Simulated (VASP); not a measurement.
Input for VASP

KPOINTS:
```
Automatic mesh
0
Gamma
7 7 7
0 0 0
```

**INCAR**
```
SYSTEM = SrS
PREC = Accurate
ENCUT = 400
EDIFF = 1E-6
NELM = 100
ALGO = Normal
LREAL = .FALSE.
LASPH = .TRUE.
ISMEAR = 0
SIGMA = 0.05
GGA = 91
LMAXMIX = 4
LWAVE = .FALSE.
LCHARG = .FALSE.
ISIF = 2
```

File POSCAR:
```
SrS
1
    0.0000000000     3.0100000000     3.0100000000
    3.0100000000     0.0000000000     3.0100000000
    3.0100000000     3.0100000000     0.0000000000
Sr S
1 1
Direct
  0.0000000000   0.0000000000   0.0000000000
  0.5000000000   0.5000000000   0.5000000000
```

POTCAR, in this order: Sr_sv S (PBE.64 set). Program: vasp_std.

Problem. Translate this PW91 calculation to Quantum ESPRESSO's pw.x.

Solution. One equivalent input (not run):
```
&CONTROL
  calculation = 'scf'
  pseudo_dir = './pseudo'
  outdir = './out'
  tprnfor = .true.
  tstress = .true.
/
&SYSTEM
  ibrav = 0
  nat = 2
  ntyp = 2
  ecutwfc = 68
  occupations = 'smearing'
  smearing = 'gaussian'
  degauss = 0.003675
  input_dft = 'pw91'
/
&ELECTRONS
  conv_thr = 7.3e-08
  electron_maxstep = 100
/
ATOMIC_SPECIES
  Sr 87.620 Sr.upf
  S 32.060 S.upf
CELL_PARAMETERS angstrom
     0.0000000    3.0100000    3.0100000
     3.0100000    0.0000000    3.0100000
     3.0100000    3.0100000    0.0000000
ATOMIC_POSITIONS crystal
  Sr   0.0000000  0.0000000  0.0000000
  S    0.5000000  0.5000000  0.5000000
K_POINTS automatic
  7 7 7 0 0 0
```
Limits of the translation: the potentials are each code's own (VASP's PAW set, PseudoDojo norm-conserving files in pw.x), so ENCUT and ecutwfc are chosen apart and not converted; conv_thr bounds pw.x's estimated SCF error, while EDIFF bounds the energy change between steps.

The compound is SrS in the rock salt structure. The cell was not relaxed at this level. The run is one of a series of settings (GGA = 91 against the base run), some of them coarse on purpose.
